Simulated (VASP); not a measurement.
Level of theory: PBE GGA, VASP's PBE PAW potentials (set 64) (plane waves; VASP 6.6.1).

VASP ran on this input.

KPOINTS:
```
Automatic mesh
0
gamma
 7 7 7
```

File POSCAR:
```
Mg2Si
1.0
  0.0000000000   3.2114754369   3.2114754369
  3.2114754369   0.0000000000   3.2114754369
  3.2114754369   3.2114754369   0.0000000000
Mg Si
2 1
direct
  0.2500000000   0.2500000000   0.2500000000
  0.7500000000   0.7500000000   0.7500000000
  0.0000000000   0.0000000000   0.0000000000
```

**INCAR**
```
# general
SYSTEM = Mg2Si
PREC   = Accurate
ENCUT  = 520
LREAL  = .False.
LASPH  = .True.

# electronic loop
EDIFF  = 1E-7
NELM   = 100
ALGO   = Normal

# smearing
ISMEAR = 0
SIGMA  = 0.05

# functional
GGA    = PE

# ions
ISIF   = 2

# output
LWAVE  = .False.
LCHARG = .False.
```

POTCAR, in this order: Mg Si (PBE.64 set). Program: vasp_std.

What VASP printed:

**OUTCAR**
```
 ion  position               nearest neighbor table
   1  0.250  0.250  0.250-   3 2.78   3 2.78   3 2.78   3 2.78   2 3.21   2 3.21   2 3.21   2 3.21
                             2 3.21   2 3.21
   2  0.750  0.750  0.750-   3 2.78   3 2.78   3 2.78   3 2.78   1 3.21   1 3.21   1 3.21   1 3.21
                             1 3.21   1 3.21
   3  0.000  0.000  0.000-   1 2.78   2 2.78   2 2.78   2 2.78   2 2.78   1 2.78   1 2.78   1 2.78
  LATTYP: Found a face centered cubic cell.
 ALAT       =     6.4229508738
 Subroutine PRICEL returns:
 Original cell was already a primitive cell.
 Subroutine GETGRP returns: Found 48 space group operations
The static configuration has the point symmetry O_h .
The dynamic configuration has the point symmetry O_h .
 Subroutine INISYM returns: Found 48 space group operations
 Subroutine IBZKPT returns following result:
 Found     20 irreducible k-points:

 Following reciprocal coordinates:
            Coordinates               Weight
  0.000000  0.000000  0.000000      1.000000
  0.142857  0.000000  0.000000      8.000000
  0.285714  0.000000  0.000000      8.000000
  0.428571  0.000000  0.000000      8.000000
  0.142857  0.142857  0.000000      6.000000
  0.285714  0.142857  0.000000     24.000000
  0.428571  0.142857  0.000000     24.000000
 -0.428571  0.142857  0.000000     24.000000
 -0.285714  0.142857  0.000000     24.000000
 -0.142857  0.142857  0.000000     12.000000
  0.285714  0.285714  0.000000      6.000000
  0.428571  0.285714  0.000000     24.000000
 -0.428571  0.285714  0.000000     24.000000
 -0.285714  0.285714  0.000000     12.000000
  0.428571  0.428571  0.000000      6.000000
 -0.428571  0.428571  0.000000     12.000000
  0.428571  0.285714  0.142857     24.000000
 -0.428571  0.285714  0.142857     48.000000
 -0.428571  0.428571  0.142857     24.000000
 -0.285714  0.428571  0.142857     24.000000
   k-points           NKPTS =     20   k-points in BZ     NKDIM =     20   number of bands    NBANDS=      8
   number of dos      NEDOS =    301   number of ions     NIONS =      3
   total plane-waves  NPLWV =  46656
   dimension x,y,z NGX =    36 NGY =   36 NGZ =   36
   dimension x,y,z NGXF=    72 NGYF=   72 NGZF=   72
   ions per type =               2   1
   PREC   = accura    normal or accurate (medium, high low for compatibility)
   ISTART =      0    job   : 0-new  1-cont  2-samecut
   ICHARG =      2    charge: 1-file 2-atom 10-const
   ISPIN  =      1    spin polarized calculation?
   LNONCOLLINEAR =      F non collinear calculations
   LSORBIT =      F    spin-orbit coupling
   INIWAV =      1    electr: 0-lowe 1-rand  2-diag
   ENCUT  =  520.0 eV  38.22 Ry    6.18 a.u.   8.44  8.44  8.44*2*pi/ulx,y,z
   NELM   =    100;   NELMIN=  2; NELMDL= -5     # of ELM steps
   EDIFF  = 0.1E-06   stopping-criterion for ELM
   LREAL  =      F    real-space projection
   NLSPLINE    = F    spline interpolate recip. space projectors
   LMAXMIX     =    2 max onsite mixed and CHGCAR
   VOSKOWN=      0    Vosko Wilk Nusair interpolation
   EDIFFG = 0.1E-05   stopping-criterion for IOM
   NSW    =      0    number of steps for IOM
   NBLOCK =      1;   KBLOCK =      1    inner block; outer block
   IBRION =     -1    ionic relax: 0-MD 1-quasi-New 2-CG
   NFREE  =      0    steps in history (QN), initial steepest desc. (CG)
   ISIF   =      2    stress and relaxation
   ISYM   =      2    0-nonsym 1-usesym 2-fastsym
   TEIN   =    0.0    initial temperature
   TEBEG  =    0.0;   TEEND  =   0.0 temperature during run
   SMASS  =  -3.00    Nose mass-parameter (am)
   PSTRESS=    0.0 pullay stress
   NELECT =       8.0000    total number of electrons
   EFERMI =   0.00;   METHOD = LEGACY
   ISMEAR =     0;   SIGMA  =   0.05  broadening in eV -4-tet -1-fermi 0-gaus
   IALGO  =     38    algorithm
   LDIAG  =      T    sub-space diagonalisation (order eigenvalues)
...
```

### OSZICAR
```
       N       E                     dE             d eps       ncg     rms          rms(c)
DAV:   1     0.536343058537E+01    0.53634E+01   -0.26884E+03   320   0.715E+02
DAV:   2    -0.911070175743E+01   -0.14474E+02   -0.13771E+02   456   0.634E+01
DAV:   3    -0.945415145121E+01   -0.34345E+00   -0.34345E+00   392   0.108E+01
DAV:   4    -0.945596725868E+01   -0.18158E-02   -0.18158E-02   504   0.880E-01
DAV:   5    -0.945597053342E+01   -0.32747E-05   -0.32747E-05   448   0.314E-02    0.344E+00
DAV:   6    -0.896547632941E+01    0.49049E+00   -0.12669E+00   352   0.463E+00    0.191E+00
DAV:   7    -0.889943700163E+01    0.66039E-01   -0.38831E-01   400   0.278E+00    0.895E-01
DAV:   8    -0.889921535167E+01    0.22165E-03   -0.11337E-02   360   0.783E-01    0.231E-01
DAV:   9    -0.889921078178E+01    0.45699E-05   -0.13922E-04   504   0.888E-02    0.159E-01
DAV:  10    -0.889929878217E+01   -0.88000E-04   -0.20188E-04   344   0.823E-02    0.598E-02
DAV:  11    -0.889929381952E+01    0.49627E-05   -0.72321E-06   432   0.148E-02    0.349E-02
DAV:  12    -0.889929196828E+01    0.18512E-05   -0.15022E-05   336   0.179E-02    0.524E-03
DAV:  13    -0.889929205249E+01   -0.84208E-07   -0.49740E-07   448   0.450E-03
   1 F= -.88992921E+01 E0= -.88992921E+01  d E =-.622016E-09
```

File OUTCAR:
```
------------------------ aborting loop because EDIFF is reached ----------------------------------------
  FORCE on cell =-STRESS in cart. coord.  units (eV):
  Direction    XX          YY          ZZ          XY          YZ          ZX
  --------------------------------------------------------------------------------------
  Total       -0.6361187     -0.6361187     -0.6361187     -0.0000000      0.0000000      0.0000000
  in kB      -15.3852643    -15.3852643    -15.3852643     -0.0000000      0.0000000      0.0000000
  external PRESSURE =     -15.3852643 kB  Pullay stress =       0.0000000 kB
  volume of cell :       66.24
      direct lattice vectors                 reciprocal lattice vectors
     0.000000000  3.211475437  3.211475437    -0.155691678  0.155691678  0.155691678
     3.211475437  0.000000000  3.211475437     0.155691678 -0.155691678  0.155691678
     3.211475437  3.211475437  0.000000000     0.155691678  0.155691678 -0.155691678
  FREE ENERGIE OF THE ION-ELECTRON SYSTEM (eV)
  ---------------------------------------------------
  free  energy   TOTEN  =        -8.8992920525 eV

  energy  without entropy=       -8.8992920519  energy(sigma->0) =       -8.89929205
```
(Selected blocks of OUTCAR.)

The compound is Mg2Si in the antifluorite structure. This cell is one point of a volume scan, at 1.03 of the reference volume.
